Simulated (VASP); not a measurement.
# Cd2CuO3: relaxation of cell and atoms with PBE

Crystal: Cd2CuO3.

```
Cd Cu O
1.0
     3.53967    0.00000    0.00000
     0.00000    3.53967    0.00000
     0.00000    0.00000    7.43388
Cd Cu O
2 1 3
Direct
  0.00000 0.00000 0.80708
  0.00000 0.00000 0.19292
  0.00000 0.00000 0.50000
  0.50000 0.50000 0.00000
  0.50000 0.00000 0.50000
  0.00000 0.50000 0.50000
```

The cell was built by a generator and needn't be a form met in nature.

| Item | Value |
| --- | --- |
| Program | VASP 6.6.1 |
| Task | relaxation of cell and atoms |
| Functional | PBE |
| Potentials or basis | VASP PAW PBE potentials, release 64 (Cd, Cu, O) |
| Cutoff | 520 eV |
| k mesh | 4 × 4 × 2 |
| Occupations | gaussian, width 0.15 eV |
| Spin | no spin polarisation |
| Further INCAR settings | PREC = Normal; ALGO = Fast; EDIFF = 0.0001; IBRION = 2; EDIFFG = -0.08; NSW = 24; ISIF = 3 |

The relaxed volume is 16.45 Å³/atom. The relaxed cell is a = 3.574 Å, b = 3.574 Å, c = 7.725 Å, α = 90.00°, β = 90.00°, γ = 90.00°, the space group after relaxing (to 0.05 Å) is P4/mmm (No. 123) and the energy gained by relaxing is 91.0 meV/atom. The ionic steps are 5, the pressure after relaxing is -0.7 GPa and the largest force after relaxing is 0.024 eV/Å. The band gap on the k mesh is none (metal or under the smearing width).

Forces on the atoms (eV/Å):
```
Cd   0.000  0.000  0.024
Cd   0.000  0.000 -0.024
Cu   0.000  0.000  0.000
O    0.000  0.000  0.000
O    0.000  0.000  0.000
O    0.000  0.000  0.000
```

The path:
```
step  energy change (eV)  largest force (eV/Å)  pressure (GPa)  volume (Å³)
   1              0.0000                2.8116            5.05        93.14
   2             -0.5266                0.4068           -0.93        99.85
   3             -0.5277                0.3105           -1.78       100.20
   4             -0.5275                0.3754           -0.94       100.05
   5             -0.5457                0.0240           -0.67        98.67
```

Final structure:
```cif
data_structure
_symmetry_space_group_name_H-M 'P 1'
_symmetry_Int_Tables_number 1
_cell_length_a 3.5739
_cell_length_b 3.5739
_cell_length_c 7.7249
_cell_angle_alpha 90.000
_cell_angle_beta 90.000
_cell_angle_gamma 90.000
_cell_volume 98.67
loop_
_atom_site_label
_atom_site_type_symbol
_atom_site_fract_x
_atom_site_fract_y
_atom_site_fract_z
_atom_site_occupancy
Cd1 Cd 0.00000 0.00000 0.82829 1
Cd2 Cd 0.00000 0.00000 0.17171 1
Cu1 Cu 0.00000 0.00000 0.50000 1
O1 O 0.50000 0.50000 0.00000 1
O2 O 0.50000 0.00000 0.50000 1
O3 O 0.00000 0.50000 0.50000 1
```

Levels at points of the mesh, in eV from the Fermi level:
```csv
k point,band 23,band 24,band 25,band 26,band 27,band 28,band 29,band 30
"(0.00, 0.00, 0.00)",-2.11,-1.59,-1.59,-1.29,-0.57,-0.57,1.53,2.63
"(0.50, 0.00, 0.00)",-1.87,-1.29,-0.51,-0.35,-0.09,0.99,1.48,2.00
"(0.50, 0.50, 0.00)",-0.81,-0.51,-0.51,-0.31,0.53,1.01,3.33,4.49
"(0.00, 0.00, 0.50)",-2.13,-1.59,-1.59,-1.29,-0.57,-0.57,0.70,3.90
"(0.50, 0.00, 0.50)",-1.74,-1.29,-0.65,-0.59,-0.09,1.24,1.73,2.52
"(0.50, 0.50, 0.50)",-0.80,-0.78,-0.46,-0.46,0.53,3.29,3.33,3.47
```

Wall time 95 s on 1 thread of AMD EPYC 7R43 64-Core Processor (Zen 3), with other jobs on the host, peak memory 0.13 GiB.

Caveat: the k mesh is coarse (spacing up to 0.44 Å⁻¹), so the values aren't converged; an odd number of electrons without spin polarisation forces a metal; a magnetic or distorted state may lie lower; the run has no spin polarisation; semilocal functionals often make such compounds metallic where correlation or magnetic order opens a gap, which also shifts bond lengths; the relaxation stopped at a loose force limit of 0.08 eV/Å, so its end isn't a converged minimum. With open d or f shells a metallic result of PBE can be an artefact of self-interaction; +U or a hybrid may open a gap.
